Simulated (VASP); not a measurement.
Given:

```yaml
crystal:
  lattice:
    - [0.00000, 3.07570, 3.07570]
    - [3.07570, 0.00000, 3.07570]
    - [3.07570, 3.07570, 0.00000]
  atoms:
    - { symbol: Hg, position: [0.00000, 0.00000, 0.00000] }
    - { symbol: Se, position: [0.25000, 0.25000, 0.25000] }
```

These are SCAN meta-GGA, VASP's PBE PAW potentials (set 64) (plane waves; VASP) values and carry that method's errors. Settings: 520 eV cut-off, 10×10×10 Γ-centred mesh, first-order Methfessel-Paxton smearing of 0.10 eV, potentials Hg Se.

Unless said otherwise, spin-orbit coupling is left out, though it shifts the bands of the heavy elements here.

Task: Predict the energy per atom (σ→0), band gap (on the k-mesh) with the smallest direct gap where there is one.

Result: 
The band gap (on the k-mesh) is none (metal, semimetal or under 0.01 eV) and the energy per atom (σ→0) is -44.290 eV/atom.

Only differences to runs with the same potentials and settings are physical.

The compound is HgSe in the zinc blende structure. It was relaxed first.
